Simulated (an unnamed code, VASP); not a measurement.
Two plane-wave programs on AlPCl2

File POSCAR:

```
AlPCl2
1.0
    3.9298793619      0.0000000000      0.0000000000
   -1.9649396809      3.4033753613      0.0000000000
    0.0000000000      0.0000000000     33.9600000000
Al P Cl
1 1 2
Direct
    0.3333333333      0.6666666667      0.4832835651
    0.6666666667      0.3333333333      0.4606817159
    0.3333333333      0.6666666667      0.5450496190
    0.6666666667      0.3333333333      0.3996776795
```

INCAR.step1

```
PREC = Accurate
ENCUT = 520
ISMEAR = 0
SIGMA = 0.02
LREAL = F
LASPH = T
NELM = 100
LDIPOL = T
IDIPOL = 3
DIPOL = 0.5 0.5 0.472
NBANDS = 19
GGA = PE
ALGO = Normal
EDIFF = 1E-4
LWAVE = T
LCHARG = F
```

Contents of INCAR.step2:

```
PREC = Accurate
ENCUT = 520
EDIFF = 1E-6
ISMEAR = 0
SIGMA = 0.02
LREAL = F
LASPH = T
NELM = 100
ALGO = Normal
ISIF = 2
LWAVE = F
LCHARG = T
LDIPOL = T
IDIPOL = 3
DIPOL = 0.5 0.5 0.472
METAGGA = R2SCAN
LMIXTAU = T
LELF = T
LVHAR = T
LVACPOTAV = T
NBANDS = 19
ISTART = 1
```

File KPOINTS:

```
Automatic mesh
0
Gamma
  9 9 1
```

Input for the unnamed code:

```yaml
crystal:
  lattice:
    - [3.9298793619, 0.0, 0.0]
    - [-1.9649396809, 3.4033753613, 0.0]
    - [0.0, 0.0, 33.96]
  atoms:
    - { symbol: Al, position: [0.3333333333, 0.6666666667, 0.4832835651] }
    - { symbol: P, position: [0.6666666667, 0.3333333333, 0.4606817159] }
    - { symbol: Cl, position: [0.3333333333, 0.6666666667, 0.545049619] }
    - { symbol: Cl, position: [0.6666666667, 0.3333333333, 0.3996776795] }
  periodic: [true, true, false]
basis:
  ecutwfc: 500
kpoints:
  mp_grid: { grid: [9, 9, 1] }
  band_path:
    path:
      - [0, 0, 0]
      - [0.5, 0, 0]
      - [0.333333333333, 0.333333333333, 0]
      - [0, 0, 0]
    npoints: 8
hamiltonian:
  xc: r2scan
scf:
  occupations: { method: gaussian, width: 0.02 }
output:
  forces: true
  stress: true
  eigenvalues: true
  populations: true
```

Alike in both runs: task single point; functional r2SCAN; k mesh 9 × 9 × 1; occupations gaussian, width 0.02 eV; no spin polarisation.

|  | VASP | unnamed code |
| --- | --- | --- |
| version | VASP 6.6.1 | unnamed code |
| potentials or method | VASP PAW PBE potentials, release 64 (Al, P, Cl) | scalar-relativistic, plane waves, PAW |
| plane-wave cutoff (eV) | 520 | 500 |
| valence electrons in the cell | 22 | 22 |

```csv
,VASP,unnamed code,unnamed code less VASP
gap on the k mesh at the Fermi level (eV),2.24,2.21,-0.024
least direct gap on the mesh (eV),2.24,2.21,-0.024
rms of the force components (eV/Å),0.123,0.085,-0.0385
```

Atom by atom the forces differ by 0.043 eV/Å (rms over components).

Caveats: the PAW data sets were made with another functional, which shifts forces and pressure a little (VASP).
